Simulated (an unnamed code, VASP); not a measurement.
Two plane-wave programs on Nb2S2N

```
CELL_PARAMETERS angstrom
3.27315 0.00000 0.00000
-1.63658 2.83463 0.00000
0.00000 0.00000 36.11224
ATOMIC_POSITIONS crystal
Nb 0.33333 0.66667 0.50234
Nb 0.66667 0.33333 0.43917
N 0.00000 0.00000 0.47075
S 0.66667 0.33333 0.54686
S 0.33333 0.66667 0.39465
```

The cell was built by a generator and needn't be a form met in nature.

Alike in both runs: functional PBE; dispersion D3(BJ); k mesh 12 × 12 × 1; occupations gaussian, width 0.1 eV; no spin polarisation.

The unnamed code relaxed the structure, and its values are those at the end. VASP's run is a single point on that final structure, the one shown.

|  | VASP | unnamed code |
| --- | --- | --- |
| version | VASP 6.6.1 | unnamed code |
| potentials or method | VASP PAW PBE potentials, release 64 (Nb_sv, N, S) | scalar-relativistic, plane waves, PAW |
| plane-wave cutoff (eV) | 520 | 420 |
| valence electrons in the cell | 43 | 43 |

|  | VASP | unnamed code | unnamed code less VASP |
| --- | --- | --- | --- |
| gap on the k mesh at the Fermi level (eV) | none | none | - |
| rms of the force components (eV/Å) | 0.013 | 0.000 | -0.0131 |
| work function, face that differs most (eV) | 5.38 | 5.40 | +0.021 |

A gap of «none» marks a metal or a gap that the smearing closes.
